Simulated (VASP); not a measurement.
Computed with r2SCAN meta-GGA, VASP's PBE PAW potentials (set 64) (plane waves; VASP 6.6.1).

The input files of a VASP run:

File POSCAR:
```
VBr2
1.0
  3.8176593090   0.0000000000   0.0000000000
 -1.9088296545   3.3061898524   0.0000000000
  0.0000000000   0.0000000000   6.3413998281
V Br
1 2
direct
  0.0000000000   0.0000000000   0.0000000000
  0.3333330000   0.6666670000   0.2307696043
  0.6666670000   0.3333330000   0.7692303957
```

### INCAR
```
# general
SYSTEM  = VBr2
PREC    = Accurate
ENCUT   = 400   # plane-wave cut-off (eV)
LREAL   = .FALSE.   # projection in real space or not
LASPH   = .TRUE.

# electronic loop
EDIFF   = 1E-6
NELM    = 100   # most electronic steps
ALGO    = Normal   # blocked Davidson
LMAXMIX = 4
LMIXTAU = .TRUE.

# smearing
ISMEAR  = 0   # Gaussian
SIGMA   = 0.05   # width (eV)

# functional
METAGGA = R2SCAN

# spin
ISPIN   = 2

# ions
IBRION  = 2   # conjugate gradients
NSW     = 60   # most ionic steps
ISIF    = 3
EDIFFG  = -0.02   # ionic stop

# output
LWAVE   = .FALSE.
LCHARG  = .FALSE.
LORBIT  = 10
```

KPOINTS:
```
Automatic mesh
0
Gamma
6 6 3
0 0 0
```

POTCAR, in this order: V_sv Br (PBE.64 set). Program: vasp_std. The INCAR's line for the spin-polarised start is left out here.

The resulting files:

File OSZICAR:
```
       N       E                     dE             d eps       ncg     rms          rms(c)
DAV:   1     0.158266244555E+03    0.15827E+03   -0.11735E+04  1408   0.115E+03
DAV:   2    -0.376567031956E+02   -0.19592E+03   -0.19211E+03  1496   0.326E+02
DAV:   3    -0.494560599814E+02   -0.11799E+02   -0.11652E+02  1346   0.762E+01
DAV:   4    -0.496540346469E+02   -0.19797E+00   -0.19756E+00  1660   0.993E+00
DAV:   5    -0.496573598411E+02   -0.33252E-02   -0.33205E-02  1450   0.104E+00    0.116E+01
DAV:   6    -0.472299059941E+02    0.24275E+01   -0.10088E+01  1422   0.302E+01    0.583E+00
DAV:   7    -0.443351569765E+02    0.28947E+01   -0.12387E+00  1276   0.107E+01    0.313E+00
DAV:   8    -0.444372039773E+02   -0.10205E+00   -0.34910E-01  1296   0.536E+00    0.185E+00
DAV:   9    -0.444232770848E+02    0.13927E-01   -0.66122E-02  1288   0.265E+00    0.615E-01
DAV:  10    -0.444670003024E+02   -0.43723E-01   -0.17214E-02  1482   0.100E+00    0.148E-01
DAV:  11    -0.445035250041E+02   -0.36525E-01   -0.16071E-02  1268   0.118E+00    0.125E-01
DAV:  12    -0.445029096760E+02    0.61533E-03   -0.68010E-04  1358   0.229E-01    0.854E-02
DAV:  13    -0.445041409654E+02   -0.12313E-02   -0.90135E-04  1282   0.277E-01    0.317E-02
DAV:  14    -0.445043187597E+02   -0.17779E-03   -0.13050E-04  1368   0.116E-01    0.175E-02
DAV:  15    -0.445043349914E+02   -0.16232E-04   -0.19383E-05  1298   0.419E-02    0.123E-02
DAV:  16    -0.445043355926E+02   -0.60128E-06   -0.85249E-06  1354   0.222E-02
   1 F= -.44504336E+02 E0= -.44504336E+02  d E =-.445043E+02  mag=     3.0000
```

### OUTCAR
```
------------------------ aborting loop because EDIFF is reached ----------------------------------------
  FORCE on cell =-STRESS in cart. coord.  units (eV):
  Direction    XX          YY          ZZ          XY          YZ          ZX
  --------------------------------------------------------------------------------------
  Total       -0.0029068     -0.0029068     -0.0289412      0.0000000     -0.0000000      0.0000000
  in kB       -0.0581856     -0.0581856     -0.5793186      0.0000000     -0.0000000      0.0000000
  external PRESSURE =      -0.2318966 kB  Pullay stress =       0.0000000 kB
  volume of cell :       80.04
      direct lattice vectors                 reciprocal lattice vectors
     3.817659309  0.000000000  0.000000000     0.261940608  0.151231485  0.000000000
    -1.908829655  3.306189852  0.000000000     0.000000000  0.302462969  0.000000000
     0.000000000  0.000000000  6.341399828     0.000000000  0.000000000  0.157693889
 POSITION                                       TOTAL-FORCE (eV/Angst)
 -----------------------------------------------------------------------------------
      0.00000      0.00000      0.00000         0.000000      0.000000      0.000000
     -0.00000      2.20413      1.46340        -0.000000     -0.000000      0.009714
      1.90883      1.10206      4.87800         0.000000      0.000000     -0.009714
 -----------------------------------------------------------------------------------
    total drift:                               -0.000000     -0.000000      0.000000
  FREE ENERGIE OF THE ION-ELECTRON SYSTEM (eV)
  ---------------------------------------------------
  free  energy   TOTEN  =       -44.5043355926 eV

  energy  without entropy=      -44.5043355926  energy(sigma->0) =      -44.50433559

 total charge

# of ion       s       p       d       tot
------------------------------------------
    1        2.143   6.094   3.076  11.313
    2        1.602   3.318   0.022   4.942
    3        1.602   3.318   0.022   4.942
--------------------------------------------------
tot          5.347  12.730   3.120  21.197

 magnetization (x)

# of ion       s       p       d       tot
------------------------------------------
    1        0.031   0.018   2.637   2.686
    2       -0.000  -0.026   0.010  -0.016
    3       -0.000  -0.026   0.010  -0.016
--------------------------------------------------
tot          0.031  -0.035   2.657   2.654

 reached required accuracy - stopping structural energy minimisation
```
(Selected blocks of OUTCAR.)

File OUTCAR:
```
 val. band max:        2.8236457768   @ k =   0.0000   0.3333   0.3333

 cond. band min:       4.9909536089   @ k =   0.0000   0.1667   0.3333


 Fermi energy:         3.2002313473

 spin component 1

 k-point     1 :       0.0000    0.0000    0.0000
  band No.  band energies     occupation
      1     -64.0494      1.00000
      2     -36.9195      1.00000
      3     -36.9112      1.00000
      4     -36.9112      1.00000
      5     -13.8890      1.00000
      6     -13.1592      1.00000
      7      -2.9712      1.00000
      8      -0.9511      1.00000
      9      -0.9510      1.00000
     10       0.3841      1.00000
     11       0.3841      1.00000
     12       0.4770      1.00000
     13       2.2464      1.00000
     14       2.2465      1.00000
     15       2.4884      1.00000
     16       5.3078      0.00000
     17       5.3079      0.00000
     18       6.2571      0.00000

 k-point     2 :       0.1667    0.0000    0.0000
  band No.  band energies     occupation
      1     -64.0491      1.00000
      2     -36.9184      1.00000
      3     -36.9161      1.00000
      4     -36.9124      1.00000
      5     -13.7459      1.00000
      6     -13.1246      1.00000
      7      -2.7289      1.00000
      8      -1.4272      1.00000
      9      -0.9358      1.00000
     10      -0.6607      1.00000
     11       0.0458      1.00000
     12       0.4052      1.00000
     13       2.2507      1.00000
     14       2.4366      1.00000
     15       2.6449      1.00000
     16       5.1154      0.00000
     17       5.3127      0.00000
     18       7.3455      0.00000

 k-point     3 :       0.3333    0.0000    0.0000
  band No.  band energies     occupation
      1     -64.0487      1.00000
      2     -36.9266      1.00000
      3     -36.9166      1.00000
      4     -36.9149      1.00000
      5     -13.4197      1.00000
      6     -13.0730      1.00000
      7      -2.5822      1.00000
...
```

The run has a spin-polarised start. Other spin orders were not tried in this run.

The structure comes from a computed database's VBr2 entry (P-3m1); how it stands against other phases isn't given here. It was relaxed first. The start is the result of an earlier pass.
